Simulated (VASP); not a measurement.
Input of a VASP 6.6.1 run:

Contents of INCAR:

```
PREC = Accurate ; ENCUT = 520
EDIFF = 1E-6 ; ISMEAR = 0
SIGMA = 0.03 ; LREAL = False
LASPH = True ; NELM = 120
ALGO = Normal ; ISIF = 3
LWAVE = False ; LCHARG = False
GGA = PE ; IBRION = 2
NSW = 90 ; EDIFFG = -0.01
KPAR = 4
```

File KPOINTS:

```
regular mesh
0
Gamma
  6 6 6
```

POSCAR

```
HfTaN3
1.0
    2.6929106200      1.5547526700      4.8620000100
   -2.6929106200      1.5547526700      4.8620000100
    0.0000000000     -3.1095053400      4.8620000100
Hf Ta N
2 2 6
Direct
    0.6432888600      0.6432888600      0.6432888600
    0.3567111400      0.3567111400      0.3567111400
    0.8576725200      0.8576725200      0.8576725200
    0.1423274800      0.1423274800      0.1423274800
    0.9534261700      0.5616697700      0.2323354400
    0.2323354400      0.9534261700      0.5616697700
    0.5616697700      0.2323354400      0.9534261700
    0.0465738300      0.4383302300      0.7676645600
    0.7676645600      0.0465738300      0.4383302300
    0.4383302300      0.7676645600      0.0465738300
```

Potentials or basis: VASP PAW PBE potentials, release 64 (Hf_pv, Ta_pv, N).

Command:

```sh
$ cat potpaw_PBE.64/Hf_pv/POTCAR potpaw_PBE.64/Ta_pv/POTCAR potpaw_PBE.64/N/POTCAR > POTCAR
$ mpirun -np 4 vasp_std > vasp.out
```

**Question.** Estimate the relaxed cell.

**Answer.** a = 5.767 Å, b = 5.767 Å, c = 5.767 Å, α = 55.66°, β = 55.66°, γ = 55.66°.

**Question.** What does it give for the space group after relaxing (to 0.05 Å)?

**Answer.** R-3 (No. 148).

**Question.** What does it give for the band gap on the k mesh?

**Answer.** 1.82 eV, indirect (least direct gap 1.94 eV).

**Question.** What does it give for the relaxed volume?

**Answer.** 12.19 Å³/atom.

Forces on the atoms (eV/Å):
```
Hf   0.000  0.000 -0.006
Hf   0.000  0.000  0.006
Ta   0.000  0.000 -0.001
Ta   0.000  0.000  0.001
N   -0.005  0.005 -0.001
N   -0.002 -0.007 -0.001
N    0.007  0.002 -0.001
N    0.005 -0.005  0.001
N    0.002  0.007  0.001
N   -0.007 -0.002  0.001
```

Caveat: spin-orbit coupling is left out, which moves the levels of the heavy elements. A k mesh can miss the band edges.

Timing: the PBE cell relaxation behind this (10 atoms in its input) took 3.7 min (wall time) on 4 MPI ranks of Intel Xeon Platinum 8559C (Emerald Rapids). The host was shared with other jobs.
